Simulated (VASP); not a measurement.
Calculation: optB88-vdW, VASP's PBE PAW potentials (set 64) (plane waves; VASP).

Input for VASP

KPOINTS:
```
Automatic mesh
0
Gamma
7 7 2
0 0 0
```

**INCAR**
```
SYSTEM = MoSe2
PREC = Accurate
ENCUT = 480
EDIFF = 1E-6
NELM = 100
ALGO = Normal
LREAL = .FALSE.
LASPH = .TRUE.
ISMEAR = 0
SIGMA = 0.05
GGA = BO
PARAM1 = 0.1833333333
PARAM2 = 0.22
LUSE_VDW = .TRUE.
AGGAC = 0.0
LMAXMIX = 4
LWAVE = .FALSE.
LCHARG = .FALSE.
IBRION = 2
ISIF = 3
NSW = 60
EDIFFG = -0.02
```

POSCAR:
```
MoSe2
1
    3.3331866124     0.0000000000     0.0000000000
   -1.6665933062     2.8866247199    -0.0000000000
    0.0000000000    -0.0000000000    13.1711537140
Mo Se
2 4
Direct
  0.6666670000   0.3333330000   0.7500000000
  0.3333330000   0.6666670000   0.2500000000
  0.6666670000   0.3333330000   0.3773822248
  0.3333330000   0.6666670000   0.8773822248
  0.3333330000   0.6666670000   0.6226177752
  0.6666670000   0.3333330000   0.1226177752
```

POTCAR, in this order: Mo_sv Se (PBE.64 set). Program: vasp_std.

What VASP printed:

**OSZICAR**
```
       N       E                     dE             d eps       ncg     rms          rms(c)
DAV:   1     0.431787188529E+03    0.43179E+03   -0.27940E+04  1128   0.146E+03
DAV:   2    -0.460781193384E+01   -0.43640E+03   -0.42545E+03  1263   0.367E+02
DAV:   3    -0.285834886705E+02   -0.23976E+02   -0.23710E+02  1292   0.730E+01
DAV:   4    -0.290814496933E+02   -0.49796E+00   -0.49634E+00  1241   0.101E+01
DAV:   5    -0.290947694691E+02   -0.13320E-01   -0.13316E-01  1322   0.146E+00    0.226E+01
DAV:   6    -0.279556239057E+02    0.11391E+01   -0.20524E+01  1090   0.218E+01    0.755E+00
DAV:   7    -0.273823477364E+02    0.57328E+00   -0.12904E+01  1109   0.160E+01    0.642E+00
DAV:   8    -0.270191967649E+02    0.36315E+00   -0.15202E+00  1247   0.617E+00    0.170E+00
DAV:   9    -0.270229302964E+02   -0.37335E-02   -0.19720E-01  1301   0.202E+00    0.859E-01
DAV:  10    -0.270175967655E+02    0.53335E-02   -0.33534E-02  1311   0.968E-01    0.146E-01
DAV:  11    -0.270178796288E+02   -0.28286E-03   -0.13061E-03  1184   0.190E-01    0.475E-02
DAV:  12    -0.270178669965E+02    0.12632E-04   -0.18129E-04  1251   0.799E-02    0.103E-02
DAV:  13    -0.270178708774E+02   -0.38809E-05   -0.22671E-05  1264   0.262E-02    0.685E-03
DAV:  14    -0.270178706686E+02    0.20882E-06   -0.31660E-06   974   0.979E-03
   1 F= -.27017871E+02 E0= -.27017871E+02  d E =-.270179E+02
```

### OUTCAR
```
------------------------ aborting loop because EDIFF is reached ----------------------------------------
  FORCE on cell =-STRESS in cart. coord.  units (eV):
  Direction    XX          YY          ZZ          XY          YZ          ZX
  --------------------------------------------------------------------------------------
  Total       -0.0306014     -0.0306014     -0.0187334      0.0000000      0.0000000      0.0000000
  in kB       -0.3868821     -0.3868822     -0.2368392      0.0000000      0.0000000      0.0000000
  external PRESSURE =      -0.3368679 kB  Pullay stress =       0.0000000 kB
  volume of cell :      126.73
      direct lattice vectors                 reciprocal lattice vectors
     3.333186612  0.000000000  0.000000000     0.300013205  0.173212679  0.000000000
    -1.666593306  2.886624720  0.000000000     0.000000000  0.346425357  0.000000000
     0.000000000  0.000000000 13.171153714     0.000000000  0.000000000  0.075923493
  FREE ENERGIE OF THE ION-ELECTRON SYSTEM (eV)
  ---------------------------------------------------
  free  energy   TOTEN  =       -27.0178706686 eV

  energy  without entropy=      -27.0178706686  energy(sigma->0) =      -27.01787067

 reached required accuracy - stopping structural energy minimisation
```
(Selected blocks of OUTCAR.)

The compound is MoSe2 in the 2H layered structure. It was relaxed first. The start is the result of an earlier pass.
